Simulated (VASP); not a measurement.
# Harmonic vibrations of a molecule for 7 molecules with chlorine

PBE, harmonic vibrations, VASP 6.6.1. k mesh: 1 × 1 × 1. Cutoff, mesh and other numerical settings are chosen for each system.

| System | SMILES | Zero-point energy (eV) | Vibrational entropy at 298 K (meV/K) |
|---|---|---|---|
| SiNH₂Cl | N[Si]Cl | 0.731 | 0.187 |
| SiC₃N₃Cl | N#C[Si](Cl)(C#N)C#N | 0.728 | 1.137 |
| CuCl | [Cl][Cu] | 0.026 | 0.039 |
| AgCl | [Cl][Ag] | 0.020 | 0.056 |
| GeH₂SeCl₂ | [Cl][GeH]([Cl])[SeH] | 0.493 | 0.744 |
| BHSeCl₂ | ClB(Cl)[SeH] | 0.394 | 0.357 |
| GeH₂BrCl | [Cl][GeH2][Br] | 0.475 | 0.311 |

## Input for CuCl

INCAR.step1:
```
PREC = Accurate
ENCUT = 500
EDIFF = 1E-8
ISMEAR = 0
SIGMA = 0.01
ISYM = 0
LREAL = F
LASPH = T
NELM = 100
ALGO = Normal
LWAVE = F
LCHARG = F
IBRION = 2
NSW = 150
ISIF = 2
EDIFFG = -0.002
POTIM = 0.5
```

INCAR.step2:
```
PREC = Accurate
ENCUT = 500
EDIFF = 1E-8
ISMEAR = 0
SIGMA = 0.01
ISYM = 0
LREAL = F
LASPH = T
NELM = 100
ALGO = Normal
LWAVE = F
LCHARG = F
IBRION = 5
NFREE = 4
POTIM = 0.015
NSW = 1
```

KPOINTS:
```
k-points
0
Gamma
  1 1 1
```

POSCAR.step1:
```
CuCl
1.0
   11.0000000000      0.0000000000      0.0000000000
    0.0000000000     10.0000000000      0.0000000000
    0.0000000000      0.0000000000     10.0000000000
Cl Cu
1 1
Direct
    0.5815045500      0.4705900000      0.5478400000
    0.4208590900      0.5336100000      0.4589600000
```

Commands (each step's output is kept before the next begins):
```
cat potpaw_PBE.64/Cl/POTCAR potpaw_PBE.64/Cu/POTCAR > POTCAR
cp INCAR.step1 INCAR
cp POSCAR.step1 POSCAR
mpirun -np 4 vasp_gam > vasp.out
cp CONTCAR POSCAR
cp INCAR.step2 INCAR
mpirun -np 4 vasp_gam > vasp.out
```

Run times: 7 timed runs behind this (inputs of 2 to 8 atoms) took 3.1 to 46 min of wall time each (median 21 min), on 4 to 8 MPI ranks of various AMD EPYC and Intel Xeon processors. The hosts were shared with other jobs, which can slow a run.
